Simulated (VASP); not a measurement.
```
CELL_PARAMETERS angstrom
      0.00000     1.97213     2.02079
      2.06540     0.00000     2.02079
      2.06540     1.97213     0.00000
ATOMIC_POSITIONS crystal
  Al 0.00000 0.00000 0.00000
```

The base run (VASP): PBE GGA, plane waves, VASP's PBE PAW potentials (set 64). Run with 400 eV cut-off, 14×14×14 Γ-centred mesh, first-order Methfessel-Paxton smearing of 0.10 eV, potentials Al.

The base run took about 20 core-seconds. Times come from single runs on busy shared machines, so they are rough: good to a factor of about 2.

Pressures at a finite cut-off, here 400 eV, hold a Pulay part, which wasn't tested here.

```
setting                                                                         cost over the base run  electronic steps  pressure (GPa)
------------------------------------------------------------------------------  ----------------------  ----------------  --------------
base run                                                                                     reference                10            0.13
GGA = AM                                                                          within a factor of 2                10           -1.89
GGA = PS                                                                          within a factor of 2                 9           -1.30
IVDW = 13                                                                         within a factor of 2                10           -3.09
IVDW = 12                                                                         within a factor of 2                10           -3.28
AGGAC = 0.0, GGA = BO, LUSE_VDW = .TRUE., PARAM1 = 0.1833333333, PARAM2 = 0.22    within a factor of 2                10            0.89
GGA removed, LMIXTAU = .TRUE., METAGGA = SCAN                                           about 20 times                36           -1.65
```

Left out are runs that failed, have no time on record or changed the cell.

The compound is Al in the fcc structure. The cell was not relaxed at this level, it is distorted from the ideal structure.
